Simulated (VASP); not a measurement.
Calculation: PBE GGA, VASP's PBE PAW potentials (set 64) (plane waves; VASP 6.6.1).

A VASP calculation is set up with these files.

POSCAR:
```
Cu
1
    0.0000000000     1.8381350000     1.8061460000
    1.8182140000     0.0000000000     1.8061460000
    1.8182140000     1.8381350000     0.0000000000
Cu
1
Direct
  0.0000000000   0.0000000000   0.0000000000
```

KPOINTS:
```
K-points
0
G
 15 15 15
```

**INCAR**
```
SYSTEM = Cu
PREC = Accurate; ENCUT = 400; LREAL = .False.
LASPH = .True.; NELECT = 10.5
EDIFF = 1E-6; NELM = 100; ALGO = Normal
LMAXMIX = 4
ISMEAR = 0; SIGMA = 0.05
GGA = PE
ISIF = 2
LWAVE = .False.; LCHARG = .False.
```

POTCAR, in this order: Cu (PBE.64 set). Program: vasp_std.

Output

File OUTCAR:
```
 ion  position               nearest neighbor table
   1  0.000  0.000  0.000-
  LATTYP: Found a face centered orthorhombic cell.
 ALAT       =     3.6122920000
 B/A-ratio  =     1.0066816304
 C/A-ratio  =     1.0177111928
 Subroutine PRICEL returns:
 Original cell was already a primitive cell.
 Subroutine GETGRP returns: Found  8 space group operations
The static configuration has the point symmetry D_2h.
The dynamic configuration has the point symmetry D_2h.
 Subroutine INISYM returns: Found  8 space group operations
 Subroutine IBZKPT returns following result:
 Found    512 irreducible k-points:

 Following reciprocal coordinates:
            Coordinates               Weight
  0.000000  0.000000  0.000000      1.000000
  0.066667  0.000000  0.000000      8.000000
  0.133333 -0.000000  0.000000      8.000000
  0.200000  0.000000  0.000000      8.000000
  0.266667 -0.000000  0.000000      8.000000
  0.333333 -0.000000  0.000000      8.000000
  0.400000  0.000000  0.000000      8.000000
  0.466667 -0.000000 -0.000000      8.000000
  0.066667  0.066667  0.000000      2.000000
  0.133333  0.066667  0.000000      8.000000
  0.200000  0.066667 -0.000000      8.000000
  0.266667  0.066667 -0.000000      8.000000
  0.333333  0.066667  0.000000      8.000000
  0.400000  0.066667  0.000000      8.000000
  0.466667  0.066667  0.000000      8.000000
 -0.466667  0.066667  0.000000      8.000000
 -0.400000  0.066667  0.000000      8.000000
 -0.333333  0.066667 -0.000000      8.000000
 -0.266667  0.066667 -0.000000      8.000000
 -0.200000  0.066667  0.000000      8.000000
 -0.133333  0.066667 -0.000000      8.000000
 -0.066667  0.066667 -0.000000      4.000000
  0.133333  0.133333  0.000000      2.000000
...
```

**OSZICAR**
```
       N       E                     dE             d eps       ncg     rms          rms(c)
DAV:   1     0.234775378253E+02    0.23478E+02   -0.47613E+03  9529   0.162E+03
DAV:   2    -0.848732258835E+01   -0.31965E+02   -0.30642E+02  9258   0.168E+02
DAV:   3    -0.881699224084E+01   -0.32967E+00   -0.32819E+00 10708   0.246E+01
DAV:   4    -0.881925764144E+01   -0.22654E-02   -0.22652E-02 10845   0.181E+00
DAV:   5    -0.881928438028E+01   -0.26739E-04   -0.26739E-04 10659   0.158E-01    0.112E+01
DAV:   6    -0.848402320003E+01    0.33526E+00   -0.49888E+01  9743   0.147E+02    0.865E+00
DAV:   7    -0.700178932809E+01    0.14822E+01   -0.81368E+00  9824   0.553E+01    0.756E-01
DAV:   8    -0.700291507771E+01   -0.11257E-02   -0.34100E-01 10124   0.112E+01    0.916E-01
DAV:   9    -0.699063397371E+01    0.12281E-01   -0.10356E-01  9908   0.615E+00    0.602E-02
DAV:  10    -0.699061483850E+01    0.19135E-04   -0.34083E-04 13496   0.335E-01    0.135E-02
DAV:  11    -0.699061554863E+01   -0.71012E-06   -0.16343E-06  9859   0.232E-02
   1 F= -.69906155E+01 E0= -.69900707E+01  d E =-.108978E-02
```

**OUTCAR**
```
------------------------ aborting loop because EDIFF is reached ----------------------------------------
  FORCE on cell =-STRESS in cart. coord.  units (eV):
  Direction    XX          YY          ZZ          XY          YZ          ZX
  --------------------------------------------------------------------------------------
  Total       -5.8440527     -5.8886093     -5.8233538      0.0000000      0.0000000      0.0000000
  in kB     -775.5672394   -781.4803644   -772.8202810      0.0000000      0.0000000      0.0000000
  external PRESSURE =    -776.6226283 kB  Pullay stress =       0.0000000 kB
  volume of cell :       12.07
      direct lattice vectors                 reciprocal lattice vectors
     0.000000000  1.838135000  1.806146000    -0.274995133  0.272014841  0.276832548
     1.818214000  0.000000000  1.806146000     0.274995133 -0.272014841  0.276832548
     1.818214000  1.838135000  0.000000000     0.274995133  0.272014841 -0.276832548
 POSITION                                       TOTAL-FORCE (eV/Angst)
 -----------------------------------------------------------------------------------
      0.00000      0.00000      0.00000         0.000000      0.000000      0.000000
 -----------------------------------------------------------------------------------
    total drift:                                0.000000     -0.000000      0.000000
  FREE ENERGIE OF THE ION-ELECTRON SYSTEM (eV)
  ---------------------------------------------------
  free  energy   TOTEN  =        -6.9906155486 eV

  energy  without entropy=       -6.9895257651  energy(sigma->0) =       -6.99007066
```
(Selected blocks of OUTCAR.)

OUTCAR:
```
 val. band max:        5.6842834415   @ k =   0.4000   0.2000   0.1333

 cond. band min:       5.6867802973   @ k =   0.4000   0.2000   0.2000


 Fermi energy:         5.6867775697

 k-point     1 :       0.0000    0.0000    0.0000
  band No.  band energies     occupation
      1      -1.3743      2.00000
      2       4.0089      2.00000
      3       4.0578      2.00000
      4       4.0866      2.00000
      5       4.7551      2.00000
      6       4.8240      2.00000
      7      30.3475      0.00000
      8      32.6359      0.00000
      9      32.6711      0.00000

 k-point     2 :       0.0667    0.0000    0.0000
  band No.  band energies     occupation
      1      -1.2152      2.00000
      2       4.0066      2.00000
      3       4.0688      2.00000
      4       4.1055      2.00000
      5       4.7464      2.00000
      6       4.8129      2.00000
      7      29.1563      0.00000
      8      31.2233      0.00000
      9      32.1131      0.00000

 k-point     3 :       0.1333   -0.0000    0.0000
  band No.  band energies     occupation
      1      -0.7464      2.00000
      2       3.9485      2.00000
      3       4.1244      2.00000
      4       4.1697      2.00000
      5       4.7364      2.00000
      6       4.7933      2.00000
      7      25.8535      0.00000
      8      30.8429      0.00000
      9      31.2859      0.00000

 k-point     4 :       0.2000    0.0000    0.0000
  band No.  band energies     occupation
      1      -0.0017      2.00000
      2       3.8848      2.00000
      3       4.1708      2.00000
      4       4.2251      2.00000
      5       4.7746      2.00000
      6       4.8118      2.00000
      7      22.4021      0.00000
      8      30.4053      0.00000
      9      30.6245      0.00000

 k-point     5 :       0.2667   -0.0000    0.0000
  band No.  band energies     occupation
      1       0.9234      2.00000
      2       3.9315      2.00000
      3       4.1542      2.00000
...
```

The cell is charged (+0.5 e: 10.5 electrons instead of 11), with a uniform compensating background. Its total energy and pressure therefore depend on the reference of the potential and can't be compared with those of neutral Cu; the large negative pressure is no property of the metal.

The compound is Cu in the fcc structure. The cell was not relaxed at this level, and its lattice is slightly strained from cubic to face-centred orthorhombic. The run is one of a series of settings (ISMEAR = 0, NELECT = 10.5, SIGMA = 0.05 against the base run), some of them coarse on purpose.
